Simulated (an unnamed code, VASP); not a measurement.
# CdCl2 (1T-CdCl2 monolayer): VASP beside the unnamed code, part 2 of 2

One calculation is typed for both programs; each brings its own data sets and cutoff. How far apart do they land?

VASP 6.6.1 and the unnamed code.

So far: The starting structure; VASP: band structure, PBE with D3(BJ), spin-orbit coupling.

### Step 3. The unnamed code: band structure, PBE with D3(BJ), spin-orbit coupling

Level of this step: the unnamed code beside VASP: Kohn-Sham DFT, plane waves, PBE with D3(BJ), spin-orbit coupling (unnamed code).

The unnamed code runs on its fully relativistic PAW (standard-fr) files.

The same cell, functional, mesh and smearing now go to the unnamed code, which takes its cutoff from its data sets.

Contents of input.yaml:

```yaml
crystal:
  lattice:
    - [3.835401255, 0.0, 0.0]
    - [-1.9177006275, 3.3215549206, 0.0]
    - [0.0, 0.0, 22.0]
  atoms:
    - { symbol: Cd, position: [0.0, 0.0, 0.5] }
    - { symbol: Cl, position: [0.3333333333, 0.6666666667, 0.4333089225] }
    - { symbol: Cl, position: [0.6666666667, 0.3333333333, 0.5666910775] }
hamiltonian:
  xc: pbe
  pseudopotentials: { kind: paw_fr }
  dispersion: d3bj
magnetization:
  noncollinear: true
  spin_orbit: true
kpoints:
  mp_grid: { grid: [9, 9, 1] }
  band_path:
    path:
      - [0.0, 0.0, 0.0]
      - [0.03846, 0.0, 0.0]
      - [0.07692, 0.0, 0.0]
      - [0.15385, 0.0, 0.0]
      - [0.19231, 0.0, 0.0]
      - [0.26923, 0.0, 0.0]
      - [0.30769, 0.0, 0.0]
      - [0.34615, 0.0, 0.0]
      - [0.42308, 0.0, 0.0]
      - [0.46154, 0.0, 0.0]
      - [0.5, 0.0, 0.0]
      - [0.48718, 0.02564, 0.0]
      - [0.47436, 0.05128, 0.0]
      - [0.44872, 0.10256, 0.0]
      - [0.4359, 0.12821, 0.0]
      - [0.41026, 0.17949, 0.0]
      - [0.39744, 0.20513, 0.0]
      - [0.37179, 0.25641, 0.0]
      - [0.35897, 0.28205, 0.0]
      - [0.34615, 0.30769, 0.0]
      - [0.33333, 0.33333, 0.0]
      - [0.30769, 0.30769, 0.0]
      - [0.25641, 0.25641, 0.0]
      - [0.23077, 0.23077, 0.0]
      - [0.20513, 0.20513, 0.0]
      - [0.15385, 0.15385, 0.0]
      - [0.12821, 0.12821, 0.0]
      - [0.07692, 0.07692, 0.0]
      - [0.05128, 0.05128, 0.0]
      - [0.0, 0.0, 0.0]
    npoints: 1
scf:
  occupations: { method: gaussian, width: 0.03 }
  n_extra_bands: 14
efield:
  axis: 3
  dipole_correction: true
  ramp_width: 0.04
output:
  forces: true
  eigenvalues: true
  write_density: true
  write_potential: true
  elf: true
  volumetric_format: npy
```

Launch:

```sh
> dft run input.yaml --threads 4 --pin off --max-ram 9216MiB --backend cpu --events-out ev --progress --plain --runs-dir out
```

Numbers of over 12 decimals in the logs are rounded to 6 here.

Log:

```text
scf.n_extra_bands = 14 over 34 filled bands (N_el = 34.0): the run solves 48 bands
Engine: dft, aarch64-unknown-linux-gnu
Pseudopotentials: kind: paw_fr
Pseudopotential: Cd, paw_fr, valence charge 20, recommended cutoff 420 eV (normal), Cd.paw#standard-fr
Pseudopotential: Cl, paw_fr, valence charge 7, recommended cutoff 420 eV (normal), Cl.paw#standard-fr
Functional definition: PBE
  parameter kappa = 0.804
  parameter beta = 0.066725
  exchange = pbe_x(kappa = kappa, mu = beta*pi^2/3)
  correlation = pbe_c(beta = beta)
non-collinear run that drives no moment, with spin-orbit: no starting moment large enough to seed its density (crystal.atoms[].spin), no starting occupations that ask for one, no magnetisation constraint and no magnetic field, so the semilocal B_xc is pinned to zero
Crystal: 3 atoms, lattice volume = 280.269 Å³
Basis set: ecut = 420 eV, 5437 PW (Γ), exchange–correlation on 54×54×300 points (8 copies of the dense FFT grid, shifted against one another)
Bands: 48, of which v1, the nominal top of the filled ones, is band 34 counted from 1 (33 counted from 0)
Symmetry: 6 space group operations + 6 with time reversal
k-points: 12 of 81 (time reversal used)
Projection manifold: j_resolved (fully-relativistic pseudo-atomic orbitals)
Non-local potential: Cd, projectors of the file, l = 0: 3, l = 1: 4, l = 2: 4, l = 3: 2
Non-local potential: Cl, projectors of the file, l = 0: 2, l = 1: 4, l = 2: 4
PAW form: soft (Blöchl's): semilocal exchange-correlation on the pseudo side does not see the compensation charge
PAW one-centre angular grid: Cd, 590 points (default); XC on 64 Gauss nodes
PAW one-centre angular grid: Cl, 110 points (default); XC on 64 Gauss nodes
Initial density: superposition of atomic densities (neutral atoms: chi_scale 0, normalization atom)
Initial wavefunctions: pseudopotential atomic-orbital guess
Functional: x = pbe(κ = 0.804, μ = 0.219515), c = pbe(β = 0.066725)
SCF iter   1: F=—  HF=-10420.645296 eV  |F-HF|=—  |Δ(HF+E_count)|=         —  Δρ=1.81e-2  dr2=2.11e0  dr2_m=0.00e0 (ungated)  ethr=3.10e-3  |M|=0.00e0 ∫|m|=0.00e0 μB  |m|>n=0.0e0 m-floor=0.0e0 τ_xc=0.0e0  β_m=0.30  p=0.000 e·Å  D=1.38e-14 V/Å  ΔV_dip=-0.00 eV  dr2_dipole=9.02e-8  V_vac-E_F(+/−)=5.79/5.79 eV  ⟨swp⟩=13.1  Hψ=3780  notcnv=0  defer=16
efield: sawtooth ramp at fractional position 0.9800 (placed from the atoms, in the widest stretch of the axis that holds none; the zero of the levels goes with the place), width 0.0400; the density the first Hamiltonian is built on has a dipole p = 0.000 e·Å; the dipole correction subtracts the counter field D = 1.38e-14 V/Å, which shifts the + side's vacuum level by -0.00 eV against the − side's; the planar-averaged density in the ramp window peaks in size at 1.9e-7 e/Å³
preconditioner: auto → Resta (q_TF=auto, 1.920 Å⁻¹)  ε∞=1.8  [insulator: Δε(μ)=4.405 eV  Ē_g=13.015 eV  σ=0.030 eV  W_gap=1.00  n_scr=30 (ndim 8)  ℏωp=11.3 eV  f_vac=0.720  D(μ)=0.00/eV (n_scr^D=0)  ε∞_Penn≈1.8  vacuum switching on, ρ_ref=1.2e-2 e/Å³]
spin=Noncollinear: Resta preconditioning applied to the charge; magnetization (m_x, m_y, m_z) channels mix plain (no charge-response kernel on spin).
SCF iter   2: F=—  HF=-10420.100922 eV  |F-HF|=—  |Δ(HF+E_count)|=   5.44e-1  Δρ=9.70e-3  dr2=4.20e-1  dr2_m=0.00e0 (ungated)  ethr=3.10e-3  |M|=0.00e0 ∫|m|=0.00e0 μB  |m|>n=0.0e0 m-floor=0.0e0 τ_xc=0.0e0  β_m=0.41  p=-0.000 e·Å  D=-5.86e-5 V/Å  ΔV_dip=0.00 eV  dr2_dipole=7.66e-8  V_vac-E_F(+/−)=5.95/5.95 eV  ⟨swp⟩=3.1  Hψ=882  notcnv=0  defer=101
SCF iter   3: F=—  HF=-10419.986916 eV  |F-HF|=—  |Δ(HF+E_count)|=   1.14e-1  Δρ=4.33e-3  dr2=3.37e-2  dr2_m=0.00e0 (ungated)  ethr=1.23e-3  |M|=0.00e0 ∫|m|=0.00e0 μB  |m|>n=0.0e0 m-floor=0.0e0 τ_xc=0.0e0  β_m=0.60  p=0.000 e·Å  D=8.22e-5 V/Å  ΔV_dip=-0.00 eV  dr2_dipole=1.39e-7  V_vac-E_F(+/−)=5.97/5.98 eV  ⟨swp⟩=3.1  Hψ=897  notcnv=0  defer=114
SCF iter   4: F=—  HF=-10419.987054 eV  |F-HF|=—  |Δ(HF+E_count)|=   1.38e-4  Δρ=6.94e-4  dr2=7.75e-4  dr2_m=0.00e0 (ungated)  ethr=9.90e-5  |M|=0.00e0 ∫|m|=0.00e0 μB  |m|>n=0.0e0 m-floor=0.0e0 τ_xc=0.0e0  β_m=0.65  p=-0.000 e·Å  D=-2.62e-4 V/Å  ΔV_dip=0.01 eV  dr2_dipole=1.38e-6  V_vac-E_F(+/−)=6.00/6.00 eV  ⟨swp⟩=3.0  Hψ=926  notcnv=0  defer=114
SCF iter   5: F=—  HF=-10419.987398 eV  |F-HF|=—  |Δ(HF+E_count)|=   3.44e-4  Δρ=1.47e-4  dr2=4.60e-5  dr2_m=0.00e0 (ungated)  ethr=2.28e-6  |M|=0.00e0 ∫|m|=0.00e0 μB  |m|>n=0.0e0 m-floor=0.0e0 τ_xc=0.0e0  β_m=0.70  p=0.001 e·Å  D=3.31e-4 V/Å  ΔV_dip=-0.01 eV  dr2_dipole=2.03e-6  V_vac-E_F(+/−)=5.98/5.99 eV  ⟨swp⟩=2.0  Hψ=605  notcnv=0  defer=114
SCF iter   6: F=—  HF=-10419.987452 eV  |F-HF|=—  |Δ(HF+E_count)|=   5.43e-5  Δρ=5.54e-5  dr2=1.83e-5  dr2_m=0.00e0 (ungated)  ethr=1.35e-7  |M|=0.00e0 ∫|m|=0.00e0 μB  |m|>n=0.0e0 m-floor=0.0e0 τ_xc=0.0e0  β_m=0.62  p=-0.001 e·Å  D=-3.93e-4 V/Å  ΔV_dip=0.01 eV  dr2_dipole=2.96e-6  V_vac-E_F(+/−)=5.99/5.98 eV  ⟨swp⟩=2.1  Hψ=848  notcnv=0  defer=114
SCF iter   7: F=—  HF=-10419.987450 eV  |F-HF|=—  |Δ(HF+E_count)|=   2.67e-6  Δρ=1.70e-5  dr2=1.30e-6  dr2_m=0.00e0 (ungated)  ethr=5.37e-8  |M|=0.00e0 ∫|m|=0.00e0 μB  |m|>n=0.0e0 m-floor=0.0e0 τ_xc=0.0e0  β_m=0.57  p=0.000 e·Å  D=9.99e-5 V/Å  ΔV_dip=-0.00 eV  dr2_dipole=1.93e-7  V_vac-E_F(+/−)=5.98/5.99 eV  ⟨swp⟩=3.0  Hψ=832  notcnv=0  defer=114
SCF iter   8: F=-10419.987450 eV  HF=-10419.987450 eV  |F-HF|=9.52e-8  |Δ(HF+E_count)|=   4.94e-8  Δρ=5.82e-6  dr2=5.73e-8  dr2_m=0.00e0 (ungated)  ethr=2.94e-10  |M|=0.00e0 ∫|m|=0.00e0 μB  |m|>n=0.0e0 m-floor=0.0e0 τ_xc=0.0e0  p=0.000 e·Å  D=4.70e-6 V/Å  ΔV_dip=-0.00 eV  dr2_dipole=4.54e-10  V_vac-E_F(+/−)=5.99/5.99 eV  ⟨swp⟩=19.8  Hψ=5239  notcnv=0
SCF 1 converged in 8 iterations: F = -10419.987450 eV  dr2 = 5.73e-8
  greatest PAW one-centre occupation: 1.000 electrons in one spin orbital (limit 2), on the Cd atom at site 0 (counted from 0), in its partial waves of l = 0
NSCF: frozen V_eff on 30 k-points
efield: sawtooth ramp at fractional position 0.9800 (kept from the solve that this one continues, or follows in the run), width 0.0400; the density the first Hamiltonian is built on has a dipole p = 0.000 e·Å; the dipole correction subtracts the counter field D = 4.70e-6 V/Å, which shifts the + side's vacuum level by -0.00 eV against the − side's; the planar-averaged density in the ramp window peaks in size at 2.3e-7 e/Å³
SCF converged after 8 iterations
Magnetization: |M| = 0.0000 μB,  M = (+0.0000, +0.0000, +0.0000) μB
Absolute magnetization: 0.0000 μB (∫|m|)
  site 0: m = (+0.0000, +0.0000, +0.0000) μB, |m| = 0.0000 μB  (R = 1.10 Å)
  site 1: m = (+0.0000, +0.0000, +0.0000) μB, |m| = 0.0000 μB  (R = 1.10 Å)
  site 2: m = (+0.0000, +0.0000, +0.0000) μB, |m| = 0.0000 μB  (R = 1.10 Å)
Free energy (F): -10419.987450 eV
Harris-Foulkes:  -10419.987450 eV  (|F-HF|=9.52e-8)
Internal energy: -10419.987450 eV  (E = F + TS)
E sigma→0 (E₀):  -10419.987450 eV
Fermi energy:    -2.852739 eV
Dipole field:    D = -0.000020 V/Å  (p = -0.000030 e·Å, saw-weighted, corrected)
Work function:   Φ+ = 5.9854 eV   Φ− = 5.9849 eV
Levels:          The Fermi level and band energies are counted from a zero that moves with the ramp; work functions are not
--- Per-component energies (eV) ---
  E_band       = -861.227687
  E_kinetic    = 826.193590
  E_local      = -24961.402310  (includes V_loc(G=0)·N_el)
  E_nonlocal   = 90.639459
  E_hartree    = 12091.686152
  E_xc         = -389.863994
  E_vxc        = -464.158404  (∫ρ·V_xc dr)
  E_paw        = -5405.245022  (= ΣΔE_a)
  E_vpaw       = -535.876105  (= ΣTr[D̂ρ^β])
  E_aug_tail   = 0.000193  (compensation charges beyond the density's cutoff)
  E_efield     = 0.000000  (sawtooth field / dipole correction)
  E_vefield    = 0.000000  (∫n·V_field dr)
  E_ewald      = 7328.536258
  E_disp       = -0.531775  (pairwise vdW)
  E_smearing   = -0.000000  (= −TS)
  E_closure    = -0.000000  (closes the sum)
  Σ components = -10419.987450   (vs F -10419.987450, Δ=0.00e0)
--- Forces (eV/Å), atoms counted from 1 ---
  atom   1  Cd     0.00000000    -0.00000000    -0.00007008
  atom   2  Cl     0.00000000     0.00000000     0.03243124
  atom   3  Cl     0.00000000     0.00000000    -0.03236375
  max |Σ_I F_I| component: 2.59e-6 eV/Å
--- Band table (eV; the first three rows and the last of 12) ---
  k-point 0: bands = [... 30 lower, -4.8692, -4.8692, -4.8186, -4.8186, -0.8868, -0.8868, 1.4163, 1.4163, ... 10 higher]
  k-point 1: bands = [... 30 lower, -5.1024, -5.1024, -4.8602, -4.8602, -0.5718, -0.5718, 1.8193, 1.8193, ... 10 higher]
  k-point 2: bands = [... 30 lower, -5.3014, -5.3014, -4.8907, -4.8907, -0.0247, -0.0247, 2.3412, 2.3412, ... 10 higher]
  k-point 11: bands = [... 30 lower, -5.1737, -5.1736, -5.1497, -5.1497, 0.4748, 0.4748, 3.5144, 3.5144, ... 10 higher]
```

Run time: 29 s. Hardware: 4 threads of Arm Neoverse V1, shared host; peak memory 1.2 GiB.

### Step 4. Differences

Known differences besides the PAW data sets themselves: spin-orbit coupling enters by fully relativistic files in the unnamed code and inside the spheres in VASP; the data sets hold 34 valence electrons in the unnamed code (fully relativistic PAW (standard-fr) files) and 26 in VASP; the cutoff is 420 eV in the unnamed code and 360 eV in VASP (PREC = Normal). Total energies have different zeros and are not compared.

Both answers:

| quantity | unnamed code | VASP | difference |
| --- | --- | --- | --- |
| gap over the path points (eV) | 3.932 | 3.928 | +0.004 |

Levels at points of the path, from each program's valence-band top (eV; 8 filled, then empty):

| k (reciprocal lattice) | unnamed code | VASP |
| --- | --- | --- |
| 0.000 0.000 0.000 | -0.58 -0.58 -0.51 -0.51 -0.05 -0.05 0.00 0.00 3.93 3.93 6.24 6.24 7.69 7.69 | -0.57 -0.57 -0.50 -0.50 -0.05 -0.05 0.00 0.00 3.93 3.93 6.25 6.25 7.68 7.68 |
| 0.038 0.000 0.000 | -0.60 -0.60 -0.54 -0.54 -0.07 -0.07 -0.01 -0.01 3.97 3.97 6.29 6.29 7.71 7.71 | -0.59 -0.59 -0.53 -0.53 -0.07 -0.07 -0.01 -0.01 3.97 3.97 6.30 6.30 7.69 7.69 |
| 0.077 0.000 0.000 | -0.66 -0.66 -0.58 -0.58 -0.16 -0.16 -0.03 -0.03 4.09 4.09 6.44 6.44 7.74 7.74 | -0.65 -0.65 -0.57 -0.57 -0.16 -0.16 -0.03 -0.03 4.09 4.09 6.45 6.45 7.72 7.72 |
| 0.154 0.000 0.000 | -0.74 -0.74 -0.62 -0.62 -0.46 -0.46 -0.05 -0.05 4.47 4.47 6.92 6.92 7.80 7.80 | -0.74 -0.74 -0.62 -0.62 -0.45 -0.45 -0.05 -0.05 4.47 4.47 6.93 6.93 7.80 7.80 |
| 0.192 0.000 0.000 | -0.83 -0.83 -0.71 -0.71 -0.51 -0.51 -0.07 -0.07 4.67 4.67 7.11 7.11 7.87 7.87 | -0.83 -0.83 -0.70 -0.70 -0.51 -0.51 -0.06 -0.06 4.66 4.66 7.12 7.12 7.87 7.87 |
| 0.269 0.000 0.000 | -1.06 -1.06 -0.97 -0.97 -0.42 -0.42 -0.08 -0.08 4.92 4.92 7.12 7.12 8.33 8.33 | -1.06 -1.06 -0.96 -0.96 -0.42 -0.42 -0.08 -0.08 4.92 4.92 7.14 7.14 8.33 8.33 |
| 0.308 0.000 0.000 | -1.17 -1.17 -1.06 -1.06 -0.37 -0.37 -0.09 -0.09 4.95 4.95 7.08 7.08 8.63 8.63 | -1.16 -1.16 -1.06 -1.06 -0.37 -0.37 -0.09 -0.09 4.95 4.95 7.10 7.10 8.63 8.63 |
| 0.346 0.000 0.000 | -1.25 -1.25 -1.15 -1.15 -0.32 -0.32 -0.09 -0.09 4.92 4.92 7.05 7.05 8.92 8.92 | -1.24 -1.24 -1.14 -1.14 -0.32 -0.32 -0.09 -0.09 4.92 4.92 7.08 7.08 8.94 8.94 |
| 0.423 0.000 0.000 | -1.35 -1.35 -1.24 -1.24 -0.26 -0.26 -0.10 -0.10 4.82 4.82 7.02 7.02 9.15 9.15 | -1.35 -1.35 -1.24 -1.24 -0.26 -0.26 -0.10 -0.10 4.82 4.82 7.05 7.05 9.20 9.20 |
| 0.462 0.000 0.000 | -1.39 -1.39 -1.26 -1.26 -0.24 -0.24 -0.10 -0.10 4.78 4.78 7.00 7.00 9.22 9.22 | -1.38 -1.38 -1.25 -1.25 -0.24 -0.24 -0.10 -0.10 4.78 4.78 7.04 7.04 9.27 9.27 |

At this near-relaxed geometry the largest component of a force difference is 41 meV/Å. Among the levels compared (up to four filled and three empty ones at each point), filled levels agree within 10 meV and empty ones within 54 meV.

### Step 5. What moves the difference

The difference is large enough to ask for its cause, so further runs change the set-up of one program at a time, as the table lists.

| run | r.m.s. force difference (meV/Å) |
| --- | --- |
| as above | 19 |
| unnamed code's larger PAW set (cutoff 900 eV) | 19 |

The further unnamed-code run took 1.7 min on 4 threads of Arm Neoverse V1, shared host.

### Step 6. Results

| Item | Value |
| --- | --- |
| r.m.s. force difference (band structure, PBE with D3(BJ), spin-orbit coupling) | 19 meV/Å |

In words: The r.m.s. force difference is 19 meV/Å (band structure, PBE with D3(BJ), spin-orbit coupling), beyond the 12 meV/Å picked in this series as the mark of a large difference. For band structure, PBE with D3(BJ), spin-orbit coupling: no further run halves the r.m.s. force difference; only the unnamed code's side was varied. 7 further runs on this material are not shown. How closely two codes agree says nothing of how well the functional describes the real material.

[Lines on the potential files, build, host, timing and source positions are cut from VASP's logs without a mark.]

[Logs are printed without paths, hosts, clocks, repeated set-up lines and the standing remarks that a program may print on its own settings, such as how far it seeks lower states.]

[Hosts, paths, dates, database ids (printed as entryN), source tags and the programs' standing remarks are cut or masked in the printed files.]
